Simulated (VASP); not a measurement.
Input of a VASP 6.6.1 run:

File POSCAR:

```
GaF
1.0
    0.0000000000      2.5769602800      2.5769602800
    2.5769602800      0.0000000000      2.5769602800
    2.5769602800      2.5769602800      0.0000000000
Ga F
1 1
Direct
    0.2500000000      0.2500000000      0.2500000000
    0.0000000000      0.0000000000      0.0000000000
```

File INCAR.step1:

```
ALGO = Normal
EDIFF = 1E-5
ENCUT = 600
GGA = PE
ISMEAR = -1
LASPH = T
LCHARG = F
LREAL = F
LWAVE = T
NELM = 60
PREC = Accurate
SIGMA = 0.05
```

The input INCAR.step2:

```
AEXX = 1.0
AGGAC = 0.0
ALDAC = 0.0
ALGO = Normal
EDIFF = 1E-7
EDIFFG = -0.01
ENCUT = 600
GGA = PE
HFRCUT = -1
IBRION = 2
ISIF = 3
ISMEAR = -1
ISTART = 1
LASPH = T
LCHARG = F
LHFCALC = T
LREAL = F
LWAVE = F
NELM = 60
NSW = 60
PREC = Accurate
PRECFOCK = Fast
SIGMA = 0.05
```

Contents of KPOINTS:

```
k-points
0
Gamma
  5 5 5
```

Potentials or basis: VASP PAW PBE potentials, release 64 (Ga_d, F).

Run with:

```bash
$ cat potpaw_PBE.64/Ga_d/POTCAR potpaw_PBE.64/F/POTCAR > POTCAR
$ cp INCAR.step1 INCAR
$ mpirun -np 1 vasp_std > vasp.out
$ cp INCAR.step2 INCAR
$ mpirun -np 1 vasp_std > vasp.out
```

Problem. What does it give for the relaxed cell?

Solution. a = 4.180 Å, b = 4.180 Å, c = 4.180 Å, α = 60.00°, β = 60.00°, γ = 60.00°.

Problem. What does it give for the space group after relaxing (to 0.05 Å)?

Solution. F-43m (No. 216).

Problem. Predict the band gap on the k mesh.

Solution. 9.60 eV, indirect (least direct gap 9.68 eV).

Step by step:
```tsv
step	energy change (eV)	largest force (eV/Å)	pressure (GPa)	volume (Å³)
1	0.0000	0.0000	22.13	34.23
2	-0.8399	0.0000	2.75	47.32
3	-0.8728	0.0000	0.72	50.39
4	-0.8758	0.0000	0.03	51.63
```

Caveat: the k mesh is coarse (spacing up to 0.42 Å⁻¹), so the values aren't converged, least of all with exact exchange; the volume moved by over 15 % at a fixed basis, so the end points are rough; the PAW data sets were made with another functional, which shifts forces and pressure a little; an odd mesh through Γ misses points on the zone boundary, where band edges often lie.

Run time: the HF cell relaxation behind this (2 atoms in its input) took 45 min of wall time on one MPI rank of AMD EPYC 7R13 (Zen 3). The host was shared with other jobs, which can slow a run.
